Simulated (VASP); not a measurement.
MgSe (rock salt), at 0.96 of the tabulated volume:

```
MgSe
1.0
    0.00000     2.69310     2.69310
    2.69310     0.00000     2.69310
    2.69310     2.69310     0.00000
Mg Se
1 1
Direct
  0.00000   0.00000   0.00000
  0.50000   0.50000   0.50000
```

The lowest empty band near X, direction across the valley's axis, from mBJ (TB09) with spin-orbit coupling in VASP (PAW); its two spin partners are averaged. The gap over the points computed is 2.71 eV, and the next band on that side lies 1.70 eV away at the edge.

Numerical set-up: 400 eV cut-off, 10×10×10 Γ-centred mesh, Gaussian smearing of 0.050 eV, potentials Mg Se.

```
distance from the edge in k (1/Å)  distance in energy (meV)
---------------------------------  ------------------------
0.018                                                   4.5
0.025                                                   8.7
0.035                                                  16.9
0.050                                                  34.4
0.070                                                  67.1
```

Question: Fit E(1 + αE) = ħ²k²/2m* (ħ²/2m0 = 3.810 eV Å²) and predict the row at 0.095 1/Å.

Answer: The rows don't resolve α, so a parabola serves: the electron mass is m* = 0.278 m0, and so 123.8 meV. The run gave 122.5 meV, -1.3 meV from the fit.

Left out are points under 3 meV from the edge, since the levels carry 0.1 meV, and points farther than half the way to the next band.

The compound is MgSe in the rock salt structure. The cell was not relaxed at this level.
